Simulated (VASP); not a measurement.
# Zr3Cd (Pm-3m) in VASP: notebook

The runs below take Zr3Cd through single point, with PBEsol.

All numbers are computed with VASP 6.6.1; they aren't measurements. Logs are shortened: lines on timing, memory, paths and dates and some standing lists are left out, and cuts for length are marked.

### Step 1. The cell of the first run

It takes space group Pm-3m (No. 221, cubic). The conventional cell has a = 5.130 Å, b = 5.130 Å, c = 5.130 Å, α = 90.00°, β = 90.00°, γ = 90.00°. Within 3.4 Å of Cd (site symmetry m-3m) lie 6 Zr at 2.57 Å. Zr (site symmetry 4/mmm) has 2 Cd at 2.57 Å within 3.4 Å.

### Step 2. Single point, PBEsol

Contents of INCAR:

```
PREC = Accurate
ENCUT = 500
EDIFF = 1E-6
ISMEAR = 1
SIGMA = 0.05
LREAL = F
LASPH = T
NELM = 120
ALGO = Normal
ISIF = 2
LWAVE = F
LCHARG = F
GGA = PS
NBANDS = 32
GGA_COMPAT = F
```

Contents of KPOINTS:

```
Automatic mesh
0
Gamma
  5 5 5
```

Contents of POSCAR:

```
Zr3Cd
1.0
    5.1301438103      0.0000000000      0.0000000000
    0.0000000000      5.1301438103      0.0000000000
    0.0000000000      0.0000000000      5.1301438103
Cd Zr
1 3
Direct
    0.0000000000      0.0000000000      0.0000000000
    0.5000000000      0.0000000000      0.0000000000
    0.0000000000      0.0000000000      0.5000000000
    0.0000000000      0.5000000000      0.0000000000
```

Potentials or basis: VASP PAW PBE potentials, release 64 (Cd, Zr_sv).

On the command line:

```
> cat potpaw_PBE.64/Cd/POTCAR potpaw_PBE.64/Zr_sv/POTCAR > POTCAR
> mpirun -np 1 vasp_std > vasp.out
```

OUTCAR:

```text
PREC = Accurate
   ENCUT = 500
   EDIFF = 1E-6
   ISMEAR = 1
   LREAL = F
   LASPH = T
   NELM = 120
   ISIF = 2
   GGA = PS

 ion  position               nearest neighbor table
   1  0.000  0.000  0.000-   2 2.57   3 2.57   4 2.57   3 2.57   4 2.57   2 2.57
   2  0.500  0.000  0.000-   1 2.57   1 2.57   4 3.63   3 3.63   4 3.63   3 3.63   3 3.63   4 3.63
                             3 3.63   4 3.63
   3  0.000  0.000  0.500-   1 2.57   1 2.57   4 3.63   2 3.63   2 3.63   4 3.63   4 3.63   4 3.63
                             2 3.63   2 3.63
   4  0.000  0.500  0.000-   1 2.57   1 2.57   3 3.63   3 3.63   2 3.63   2 3.63   3 3.63   3 3.63
                             2 3.63   2 3.63

  LATTYP: Found a simple cubic cell.
 ALAT       =     5.1301438103

  Lattice vectors:

 A1 = (   5.1301438103,   0.0000000000,   0.0000000000)
 A2 = (   0.0000000000,   5.1301438103,   0.0000000000)
 A3 = (   0.0000000000,   0.0000000000,   5.1301438103)

Analysis of symmetry for initial positions (statically):
=====================================================================
 Subroutine PRICEL returns:
 Original cell was already a primitive cell.

 Routine SETGRP: Setting up the symmetry group for a
 simple cubic supercell.

 Subroutine GETGRP returns: Found 48 space group operations
 (whereof 48 operations were pure point group operations)
 out of a pool of 48 trial point group operations.

The static configuration has the point symmetry O_h .

Analysis of symmetry for dynamics (positions and initial velocities):
=====================================================================
 Subroutine PRICEL returns:
 Original cell was already a primitive cell.

 Routine SETGRP: Setting up the symmetry group for a
 simple cubic supercell.

 Subroutine GETGRP returns: Found 48 space group operations
 (whereof 48 operations were pure point group operations)
 out of a pool of 48 trial point group operations.

The dynamic configuration has the point symmetry O_h .

 Subroutine INISYM returns: Found 48 space group operations
 (whereof 48 operations are pure point group operations),
 and found     1 'primitive' translations

----------------------------------------------------------------------------------------

                                     Primitive cell

  volume of cell :     135.0171

  direct lattice vectors                    reciprocal lattice vectors
     5.130143810  0.000000000  0.000000000     0.194926309  0.000000000  0.000000000
     0.000000000  5.130143810  0.000000000     0.000000000  0.194926309  0.000000000
     0.000000000  0.000000000  5.130143810     0.000000000  0.000000000  0.194926309

  length of vectors
     5.130143810  5.130143810  5.130143810     0.194926309  0.194926309  0.194926309

  position of ions in fractional coordinates (direct lattice)
     0.000000000  0.000000000  0.000000000
     0.500000000  0.000000000  0.000000000
     0.000000000  0.000000000  0.500000000
     0.000000000  0.500000000  0.000000000

  ion indices of the primitive-cell ions
   primitive index   ion index
                 1           1
                 2           2
                 3           3
                 4           4

----------------------------------------------------------------------------------------

 KPOINTS: Automatic mesh

Automatic generation of k-mesh.
 Grid dimensions read from file:
 generate k-points for:    5    5    5

 Generating k-lattice:

  Cartesian coordinates                     Fractional coordinates (reciprocal lattice)
     0.038985262  0.000000000  0.000000000     0.200000000  0.000000000  0.000000000
     0.000000000  0.038985262  0.000000000     0.000000000  0.200000000  0.000000000
     0.000000000  0.000000000  0.038985262     0.000000000  0.000000000  0.200000000

  Length of vectors
     0.038985262  0.038985262  0.038985262

  Shift w.r.t. Gamma in fractional coordinates (k-lattice)
     0.000000000  0.000000000  0.000000000

 Subroutine IBZKPT returns following result:
 ===========================================

 Found     10 irreducible k-points:

 Following reciprocal coordinates:
            Coordinates               Weight
  0.000000  0.000000  0.000000      1.000000
  0.200000  0.000000  0.000000      6.000000
  0.400000  0.000000  0.000000      6.000000
  0.200000  0.200000  0.000000     12.000000
  0.400000  0.200000  0.000000     24.000000
  0.400000  0.400000  0.000000     12.000000
  0.200000  0.200000  0.200000      8.000000
  0.400000  0.200000  0.200000     24.000000
  0.400000  0.400000  0.200000     24.000000
  0.400000  0.400000  0.400000      8.000000
   k-points           NKPTS =     10   k-points in BZ     NKDIM =     10   number of bands    NBANDS=     32
   number of dos      NEDOS =    301   number of ions     NIONS =      4
   total plane-waves  NPLWV =  64000
   dimension x,y,z NGX =    40 NGY =   40 NGZ =   40
   dimension x,y,z NGXF=    80 NGYF=   80 NGZF=   80
   ions per type =               1   3
   NGX,Y,Z   is equivalent  to a cutoff of  12.96, 12.96, 12.96 a.u.
   NGXF,Y,Z  is equivalent  to a cutoff of  25.92, 25.92, 25.92 a.u.
 SYSTEM =  unknown system
   PREC   = accura    normal or accurate (medium, high low for compatibility)
   ISTART =      0    job   : 0-new  1-cont  2-samecut
   ICHARG =      2    charge: 1-file 2-atom 10-const
   ISPIN  =      1    spin polarized calculation?
   LNONCOLLINEAR =      F non collinear calculations
   LSORBIT =      F    spin-orbit coupling
   LASPH  =      T    aspherical Exc in radial PAW
   ENCUT  =  500.0 eV  36.75 Ry    6.06 a.u.   9.35  9.35  9.35*2*pi/ulx,y,z
   NELM   =    120;   NELMIN=  2; NELMDL= -5     # of ELM steps
   EDIFF  = 0.1E-05   stopping-criterion for ELM
   LREAL  =      F    real-space projection
   EDIFFG = 0.1E-04   stopping-criterion for IOM
   NSW    =      0    number of steps for IOM
   IBRION =     -1    ionic relax: 0-MD 1-quasi-New 2-CG
   NFREE  =      0    steps in history (QN), initial steepest desc. (CG)
   ISIF   =      2    stress and relaxation
   ISYM   =      2    0-nonsym 1-usesym 2-fastsym
   POTIM  = 0.5000    time-step for ionic-motion
   TEBEG  =    0.0;   TEEND  =   0.0 temperature during run
   PSTRESS=    0.0 pullay stress
   NELECT =      48.0000    total number of electrons
   NUPDOWN=      -1.0000    fix difference up-down
   EMIN   =  10.00;   EMAX   =-10.00  energy-range for DOS
   EFERMI =   0.00;   METHOD = LEGACY
   ISMEAR =     1;   SIGMA  =   0.05  broadening in eV -4-tet -1-fermi 0-gaus
   EFERMI_NEDOS =   21; number of points for ismear=-14 and -15
   IALGO  =     38    algorithm
   IMIX   =      4    mixing-type and parameters
     AMIX     =   0.40;   BMIX     =  1.00
     AMIX_MAG =   1.60;   BMIX_MAG =  1.00
  volume/ion in A,a.u.               =      33.75       227.79
  Fermi-wavevector in a.u.,A,eV,Ry     =   1.159736  2.191583 18.299659  1.344987
  Thomas-Fermi vector in A             =   2.296325
   LORBIT       =      0    0 simple, 1 ext, 2 COOP (PROOUT), +10 PAW based schemes
   GGA     = PS    functional components
   LHFCALC =     F    Hartree Fock is set to
   AEXX    =    0.0000 exact exchange contribution
   IVDW    =     0    specifies the selected vdW correction
   LEPSILON=     F    determine dielectric tensor
   LRPA    =     F    only Hartree local field effects (RPA)
 non-spin polarized calculation
 Methfessel and Paxton  Order N= 1 SIGMA  =   0.05
  energy-cutoff  :      500.00
  volume of cell :      135.02
 maximum number of plane-waves:      3447
 NGX is ok and might be reduce to    40
   NGX = 19   NGY = 19   NGZ = 19

 number of electron      47.9999988 magnetization

 Free energy of the ion-electron system (eV)
  ---------------------------------------------------
  ext. energy  EPLUGINS =         0.00000000
  ---------------------------------------------------
  free energy    TOTEN  =       -20.33554388 eV

  energy without entropy =      -20.33788835  energy(sigma->0) =      -20.33632537

 E-fermi :   3.9735     XC(G=0):  -9.1154

 val. band max:        3.9534757790   @ k =   0.4000   0.2000   0.0000
 cond. band min:       3.9957584635   @ k =   0.4000   0.2000   0.2000
 fundamental gap:      0.0422826844
 Fermi energy:         3.9735213428

 k-point     1 :       0.0000    0.0000    0.0000
  band No.  band energies     occupation
      1     -45.5890      2.00000
      2     -45.5605      2.00000
      3     -45.5605      2.00000
      4     -23.7324      2.00000
      5     -23.7324      2.00000
      6     -23.7324      2.00000
[... 24 lines left out ...]
     31       6.7974      0.00000
     32       6.7976      0.00000

 k-point     2 :       0.2000    0.0000    0.0000
  band No.  band energies     occupation
      1     -45.5864      2.00000
      2     -45.5622      2.00000
      3     -45.5605      2.00000
      4     -23.7283      2.00000
      5     -23.7228      2.00000
      6     -23.7228      2.00000
[... 24 lines left out ...]
     31       6.0846      0.00000
     32       6.5509      0.00000

 k-point     3 :       0.4000    0.0000    0.0000
  band No.  band energies     occupation
      1     -45.5808      2.00000
      2     -45.5663      2.00000
      3     -45.5604      2.00000
      4     -23.7172      2.00000
      5     -23.7038      2.00000
      6     -23.7038      2.00000
[... 24 lines left out ...]
     31       5.6476      0.00000
     32       5.7255      0.00000

 k-point     4 :       0.2000    0.2000    0.0000
  band No.  band energies     occupation
      1     -45.5839      2.00000
      2     -45.5628      2.00000
      3     -45.5614      2.00000
      4     -23.7456      2.00000
      5     -23.7127      2.00000
      6     -23.6976      2.00000
[... 164 lines left out ...]
     31       5.7306      0.00000
     32       5.8875      0.00000

 k-point     9 :       0.4000    0.4000    0.2000
  band No.  band energies     occupation
      1     -45.5722      2.00000
      2     -45.5667      2.00000
      3     -45.5654      2.00000
      4     -23.8180      2.00000
      5     -23.6724      2.00000
      6     -23.6551      2.00000
[... 24 lines left out ...]
     31       5.3871      0.00000
     32       6.0192      0.00000

 k-point    10 :       0.4000    0.4000    0.4000
  band No.  band energies     occupation
      1     -45.5694      2.00000
      2     -45.5667      2.00000
      3     -45.5667      2.00000
      4     -23.8602      2.00000
      5     -23.6731      2.00000
      6     -23.6720      2.00000
[... 24 lines left out ...]
     31       5.3310      0.00000
     32       6.0061      0.00000

------------------------ aborting loop because EDIFF is reached ----------------------------------------

  FORCE on cell =-STRESS in cart. coord.  units (eV):
  Direction    XX          YY          ZZ          XY          YZ          ZX
  --------------------------------------------------------------------------------------
  -------------------------------------------------------------------------------------
  Total        4.4912460      4.4912460      4.4912460      0.0000000     -0.0000000      0.0000000
  in kB       53.2952872     53.2952872     53.2952872      0.0000000     -0.0000000      0.0000000
  external PRESSURE =      53.2952872 kB  Pullay stress =       0.0000000 kB

 VOLUME and BASIS-vectors are now :
 -----------------------------------------------------------------------------
  energy-cutoff  :      500.00
  volume of cell :      135.02
      direct lattice vectors                 reciprocal lattice vectors
     5.130143810  0.000000000  0.000000000     0.194926309  0.000000000  0.000000000
     0.000000000  5.130143810  0.000000000     0.000000000  0.194926309  0.000000000
     0.000000000  0.000000000  5.130143810     0.000000000  0.000000000  0.194926309

 POSITION                                       TOTAL-FORCE (eV/Angst)
 -----------------------------------------------------------------------------------
      0.00000      0.00000      0.00000         0.000000      0.000000      0.000000
      2.56507      0.00000      0.00000         0.000000      0.000000      0.000000
      0.00000      0.00000      2.56507         0.000000      0.000000      0.000000
      0.00000      2.56507      0.00000         0.000000      0.000000      0.000000
 -----------------------------------------------------------------------------------
    total drift:                                0.000000      0.000000     -0.000000

  FREE ENERGIE OF THE ION-ELECTRON SYSTEM (eV)
  ---------------------------------------------------
  free  energy   TOTEN  =       -20.3355438819 eV

  energy  without entropy=      -20.3378883476  energy(sigma->0) =      -20.33632537
```

Run time: 35 s. Hardware: 1 thread of Intel Xeon (Emerald Rapids), shared host; peak memory 0.24 GiB.

Results:

```yaml
Free_energy: -20.3355 eV
Pressure: 5.3 GPa
Band_gap_on_the_k_mesh: zero (bands 24 and 25 overlap by 0.43 eV)
```

Levels at points of the mesh, in eV from the Fermi level:
| k point | band 20 | band 21 | band 22 | band 23 | band 24 | band 25 | band 26 | band 27 | band 28 | band 29 |
| --- | --- | --- | --- | --- | --- | --- | --- | --- | --- | --- |
| (0.00, 0.00, 0.00) | -0.91 | -0.91 | -0.52 | -0.52 | -0.52 | 0.81 | 0.81 | 0.81 | 1.60 | 1.60 |

Caveat: the cell stands under pressure; the PAW data sets were made with another functional, which shifts forces and pressure a little.

### Step 3. Single point, PBEsol

This run uses another cell than the first one, of 18.24 Å³/atom.

INCAR is that of step 2.

KPOINTS is that of step 2.

Contents of POSCAR:

```
Zr3Cd
1.0
    4.1784175669      0.0000000000      0.0000000000
    0.0000000000      4.1784175669      0.0000000000
    0.0000000000      0.0000000000      4.1784175669
Cd Zr
1 3
Direct
    0.0000000000      0.0000000000      0.0000000000
    0.0000000000      0.5000000000      0.5000000000
    0.5000000000      0.0000000000      0.5000000000
    0.5000000000      0.5000000000      0.0000000000
```

Potentials or basis: VASP PAW PBE potentials, release 64 (Cd, Zr_sv).

On the command line:

```
> cat potpaw_PBE.64/Cd/POTCAR potpaw_PBE.64/Zr_sv/POTCAR > POTCAR
> mpirun -np 1 vasp_std > vasp.out
```

Wall time 45 s (1 thread of Intel Xeon 8481C, shared host); peak memory 0.17 GiB.

The run converged. Its results:

- Free energy: -28.2729 eV
- Pressure: 20.5 GPa
- Band gap on the k mesh: zero (bands 24 and 25 overlap by 0.50 eV)

Levels at points of the mesh, in eV from the Fermi level:
```tsv
k point	band 21	band 22	band 23	band 24	band 25	band 26	band 27	band 28
(0.00, 0.00, 0.00)	-1.53	-1.53	-1.29	-1.29	2.68	2.68	2.68	3.43
```

Caveat: the cell stands under pressure; the PAW data sets were made with another functional, which shifts forces and pressure a little.

The gap in the log of VASP goes by the Fermi energy; the results here count the filled bands.